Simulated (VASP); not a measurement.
Here is the system:

```
CELL_PARAMETERS angstrom
      0.00000     2.47487     2.47487
      2.47487     0.00000     2.47487
      2.47487     2.47487     0.00000
ATOMIC_POSITIONS crystal
  Bi 0.00000 0.00000 0.00000
```

Method: PBEsol GGA, VASP's PBE PAW potentials (set 64) (plane waves; VASP 6.6.1). Run with 480 eV cut-off, 12×12×12 Γ-centred mesh, first-order Methfessel-Paxton smearing of 0.10 eV, potentials Bi_d.

Each row applies one change to this cell, which was relaxed at other settings and keeps the small stress of the first row; at a fixed cut-off the stress holds a Pulay part, so it need not integrate to ΔE exactly. Stress is in GPa, positive when the cell is compressed.

| change | ΔE (meV/atom) | σxx | σyy | σzz | largest shear component, with its sign (GPa) | largest force (eV/Å) |
|---|---|---|---|---|---|---|
| none | 0.0 | -0.36 | -0.36 | -0.36 | 0.00 | 0.000 |
| biaxial strain of +1.0 % in the yz plane | 3.2 | -1.48 | -1.49 | -1.49 | 0.00 | 0.000 |
| isotropic strain of +4.0 % | 77.7 | -5.63 | -5.63 | -5.63 | 0.00 | 0.000 |
| uniaxial strain of -0.5 % along x | -0.2 | -0.13 | -0.05 | -0.05 | 0.00 | 0.000 |
| isotropic strain of +1.0 % | 6.5 | -2.02 | -2.02 | -2.02 | 0.00 | 0.000 |
| isotropic strain of +3.0 % | 46.6 | -4.69 | -4.69 | -4.69 | 0.00 | 0.000 |
| isotropic strain of -2.0 % | 18.1 | 3.73 | 3.73 | 3.73 | 0.00 | 0.000 |
| biaxial strain of -2.0 % in the xy plane | 6.4 | 2.09 | 2.09 | 2.32 | 0.00 | 0.000 |

Failed runs are left out, and for metals the shear rows, which the mesh's noise covers. The small differences between σxx, σyy and σzz in the uniaxial and biaxial rows are also a shear response and may be mesh noise, so no elastic constants should be drawn from them.

The structure was generated: Bi was put into the fcc type (Fm-3m), which is hypothetical here: at ambient conditions bismuth is rhombohedral.
